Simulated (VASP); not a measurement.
The cell holds one Cs (bcc) (211) slab, with vacuum along c, ions free to move until forces fall under 0.03 eV/Å, no reconstruction beyond this cell, dipole correction on.

Given:

```xyz
6
Lattice="5.3257 0.0000 0.0000 0.0000 8.6968 0.0000 0.0000 0.0000 30.1852" Properties=species:S:1:pos:R:3 pbc="T T T"
Cs     3.5410     6.5226     8.8299
Cs     0.0106     2.1742    11.3201
Cs     1.7740     6.5226    13.8376
Cs     3.5517     2.1742    16.3477
Cs     5.3151     6.5226    18.8651
Cs     1.7847     2.1742    21.3553
```

Method: PBE GGA, VASP's PBE PAW potentials (set 64) (plane waves; VASP 6.6.1). Run with 400 eV cut-off, 5×4×1 Γ-centred mesh, first-order Methfessel-Paxton smearing of 0.10 eV, potentials Cs_sv.

Slab and bulk use different k-meshes, so the surface energy is good to a few per cent at best. Unless said otherwise, spin-orbit coupling is left out, though it shifts the bands of the heavy elements here.

**Question.** Predict its surface energy, work function, band gap (on the k-mesh).

**Answer.** 
- surface energy = 0.07 J/m²
- work function = 1.98 eV
- band gap (on the k-mesh) = none (metal, semimetal or under 0.01 eV)

The cell is a thin slab with vacuum, built from Cs (bcc): (211) face.
